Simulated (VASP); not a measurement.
Data:

```xyz
4
Lattice="1.6477 -5.4650 0.0000 1.6477 5.4650 0.0000 0.0000 0.0000 4.5436" Properties=species:S:1:pos:R:3 pbc="T T T"
P      1.6622     1.0553     4.1416
P      1.6407    -1.0488     0.4143
P      1.6749     4.4106     1.8861
P      1.6131    -4.4171     2.6453
```

Computed with PBE GGA, VASP's PBE PAW potentials (set 64) (plane waves; VASP). Numerical set-up: 300 eV cut-off, 7×7×5 Γ-centred mesh, Fermi-Dirac smearing of 0.10 eV, potentials P.

Task: What does the run give for the energy per atom (σ→0), largest force?

Result: 
The energy per atom (σ→0) is -5.363 eV/atom and the largest force is 0.562 eV/Å.

The absolute energy has meaning only against runs of the same code, potentials and settings.

The structure comes from a computed database's P entry; how it stands against other phases isn't given here. The cell was not relaxed at this level, atoms are displaced from their ideal sites.
